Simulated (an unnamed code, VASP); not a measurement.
# AlGaN2 (GaN/AlN(10-10) interface): VASP beside the unnamed code, part 2 of 2

One calculation is typed for both programs; each brings its own data sets. How far apart do they land? Of the first pair: The structure shown is the start of the unnamed-code relaxation below; VASP solves that cell, so the two are compared at the walk's first step.

VASP 6.6.1 and the unnamed code.

So far. Step 3 (VASP: single point, PBE, start cell, pair 1): The run ends at a pressure of -1.99 GPa, with forces up to 0.73 eV/Å.

### Step 6. VASP: single point, PBE, cell relaxed in part, pair 2

Level of this step: PBE; plane waves and PAW (Ga_d, N, Al) (VASP).

The same cell, functional, mesh and smearing now go to VASP, with its own data sets.

INCAR

```
SYSTEM = AlGaN2
PREC = Accurate
ENCUT = 600
EDIFF = 1E-06
NELM = 120
ISMEAR = -1
SIGMA = 0.01
LREAL = Auto
ALGO = Normal
GGA = PE
NBANDS = 160
LORBIT = 11
LWAVE = .FALSE.
LCHARG = .FALSE.
ISIF = 2
LASPH = .TRUE.
GGA_COMPAT = .FALSE.
EFERMI = MIDGAP
KPAR = 4
```

POSCAR

```
AlGaN2
1.0
    3.1890000000      0.0000000000      0.0000000000
    0.0000000000      5.1850000000      0.0000000000
    0.0000000000      0.0000000000     27.3845749618
Ga N Al
10 20 10
Direct
    0.0000000000      0.0031120797      0.9998680926
    0.5000000000      0.5031835494      0.0339751036
    0.5000000000      0.0043640546      0.1023279285
    0.0000000000      0.5043780856      0.1364592539
    0.0000000000      0.0043753022      0.2046937418
    0.5000000000      0.5043753022      0.2388805804
    0.5000000000      0.0043780856      0.3071150683
    0.0000000000      0.5043640546      0.3412463938
    0.0000000000      0.0031835494      0.4095992187
    0.5000000000      0.5031120796      0.4437062297
    0.0000000000      0.3837418291      0.9989364171
    0.5000000000      0.8825202145      0.0345166556
    0.5000000000      0.3826662961      0.1019215216
    0.0000000000      0.8826447771      0.1368234218
    0.0000000000      0.3826629097      0.2043526543
    0.5000000000      0.8826629097      0.2392216680
    0.5000000000      0.3826447771      0.3067509005
    0.0000000000      0.8826662961      0.3416528007
    0.0000000000      0.3825202145      0.4090576666
    0.5000000000      0.8837418292      0.4446379052
    0.5000000000      0.3733065081      0.5117085012
    0.0000000000      0.8743755548      0.5420328269
    0.0000000000      0.3743812636      0.6085669398
    0.5000000000      0.8743948173      0.6397633928
    0.5000000000      0.3743845388      0.7061656842
    0.0000000000      0.8743845388      0.7374086381
    0.0000000000      0.3743948173      0.8038109294
    0.5000000000      0.8743812636      0.8350073824
    0.5000000000      0.3743755548      0.9015414954
    0.0000000000      0.8733065081      0.9318658212
    0.5000000000      0.9994262643      0.5104521626
    0.0000000000      0.4987792097      0.5428010452
    0.0000000000      0.9974588314      0.6079475932
    0.5000000000      0.4974092474      0.6403330200
    0.5000000000      0.9974346666      0.7056197326
    0.0000000000      0.4974346666      0.7379545896
    0.0000000000      0.9974092474      0.8032413022
    0.5000000000      0.4974588314      0.8356267290
    0.5000000000      0.9987792097      0.9007732770
    0.0000000000      0.4994262643      0.9331221597
```

KPOINTS

```
Automatic mesh
0
Gamma
10 6 1
0 0 0
```

Potentials, in the order of the species: Ga_d, N and Al (PBE family, release 64).

On the command line:

```console
mpirun -np 4 vasp_std
```

What it wrote:

```text
[... set-up lines as in an earlier step ...]
 entering main loop
       N       E                     dE             d eps       ncg     rms          rms(c)
DAV:   1     0.419771746327E+04    0.41977E+04   -0.10843E+05  8744   0.267E+03
DAV:   2     0.977269898569E+03   -0.32204E+04   -0.29662E+04  7680   0.837E+02
DAV:   3    -0.157442703078E+03   -0.11347E+04   -0.10581E+04 10088   0.303E+02
DAV:   4    -0.300039299419E+03   -0.14260E+03   -0.13986E+03  9392   0.116E+02
[...]
DAV:  16    -0.270160202689E+03    0.83001E-05   -0.42620E-05 11944   0.645E-02    0.124E-02
DAV:  17    -0.270160202338E+03    0.35066E-06   -0.31394E-05 10752   0.308E-02    0.425E-03
DAV:  18    -0.270160202963E+03   -0.62488E-06   -0.43742E-06  6936   0.175E-02
   1 F= -.27016020E+03 E0= -.27016020E+03  d E =0.000000E+00
```

OUTCAR, selected parts (step 6):

```text
  Total       -6.4899829    -10.7404934     -0.6275109      0.0000000      0.0000000      0.0000000
  in kB      -22.9638579    -38.0036695     -2.2203560      0.0000000      0.0000000      0.0000000
  external PRESSURE =     -21.0626278 kB  Pullay stress =       0.0000000 kB

 POSITION                                       TOTAL-FORCE (eV/Angst)
 -----------------------------------------------------------------------------------
      0.00000      0.01614     27.38096         0.000000      0.000697      0.004736
      1.59450      2.60901      0.93039         0.000000      0.001362      0.001448
      1.59450      0.02263      2.80221         0.000000      0.000209      0.000206
      0.00000      2.61520      3.73688         0.000000      0.001238     -0.000097
      0.00000      0.02269      5.60545         0.000000      0.000917      0.000316
      1.59450      2.61519      6.54164         0.000000      0.000917     -0.000316
      1.59450      0.02270      8.41022         0.000000      0.001238      0.000097
      0.00000      2.61513      9.34489         0.000000      0.000209     -0.000206
      0.00000      0.01651     11.21670         0.000000      0.001362     -0.001448
      1.59450      2.60864     12.15071         0.000000      0.000697     -0.004736
      0.00000      1.98970     27.35545         0.000000      0.005900     -0.020354
      1.59450      4.57587      0.94522         0.000000      0.000037      0.000057
      1.59450      1.98412      2.79108         0.000000     -0.000739      0.000195
      0.00000      4.57651      3.74685         0.000000     -0.000615     -0.000793
[...]
-----------------------------------------------------------------------------------
    total drift:                                0.000000      0.001641      0.000095

  FREE ENERGIE OF THE ION-ELECTRON SYSTEM (eV)
  ---------------------------------------------------
  free  energy   TOTEN  =      -270.1602029631 eV

  energy  without entropy=     -270.1602029631  energy(sigma->0) =     -270.16020296

[... 1 part as in an earlier step ...]

[... 2 further parts left out ...]
[key lines of the parts left out:]
E-fermi :   6.7351
```

The run ends at a pressure of -2.11 GPa, with forces up to 0.021 eV/Å.

### Step 7. Side by side

What differs besides the data sets and the points named for the pairs above, as far as they apply: the cutoff is 420 eV in the unnamed code and 600 eV in VASP (PREC = Accurate, projectors in real space). Total energies have different zeros and are not compared.

Both answers:

```tsv
quantity	unnamed code	VASP	difference
pressure (GPa)	-1.88	-2.11	+0.23
gap on the k mesh (eV)	2.192	2.198	-0.006
```

The largest component of a force difference here is 21 meV/Å. A gap on the mesh is an upper bound, since the band edges may lie between its points.

### Step 8. Results

* r.m.s. force difference (single point, PBE, start cell, pair 1): 3.4 meV/Å
* difference in gap on the k mesh (single point, PBE, cell relaxed in part, pair 2): -0.0063 eV

The r.m.s. force difference is 3.4 meV/Å (single point, PBE, start cell, pair 1), within the 12 meV/Å picked in this series as the mark of a large difference. Such differences can come from data sets, numerical settings and the points named under the comparisons, not from the functional's error against experiment.

[Lines on the potential files, build, host, timing and source positions are cut from VASP's logs without a mark.]

[Logs are printed without paths, hosts, clocks, repeated set-up lines and the standing remarks that a program may print on its own settings, such as how far it seeks lower states.]

[Hosts, paths, dates, database ids (printed as entryN), source tags and the programs' standing remarks are cut or masked in the printed files.]

[VASP runs that did not converge can be left out without a line of their own.]
